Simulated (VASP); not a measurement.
Data:

```xyz
2
Lattice="3.9900 0.0000 0.0000 0.0000 3.9900 0.0000 0.0000 0.0000 3.9900" Properties=species:S:1:pos:R:3 pbc="T T T"
Tl    -0.0265    -0.0196     0.0356
Br     2.0215     2.0146     1.9594
```

The numbers are results of PBEsol GGA, VASP's PBE PAW potentials (set 64) (plane waves; VASP), not measurements. Numerical set-up: 300 eV cut-off, 4×4×4 Γ-centred mesh, Fermi-Dirac smearing of 0.010 eV, potentials Tl_d Br.

At this cut-off the stress carries a Pulay error, which pulls relaxed volumes low. Unless said otherwise, spin-orbit coupling is left out, though it shifts the bands of the heavy elements here.

Problem. What does the run give for the energy per atom (σ→0), pressure, band gap (on the k-mesh) with the smallest direct gap where there is one?

Solution. 
The band gap (on the k-mesh) is 1.76 eV and the smallest direct gap (on the k-mesh) comes out as 1.76 eV. The energy per atom (σ→0) comes out as -3.003 eV/atom and the pressure is -1.41 GPa.

Total energies compare only between runs with the same potentials, cut-off and functional.

The structure is a typed TlBr crystal. The cell was not relaxed at this level, atoms are displaced from their ideal sites.
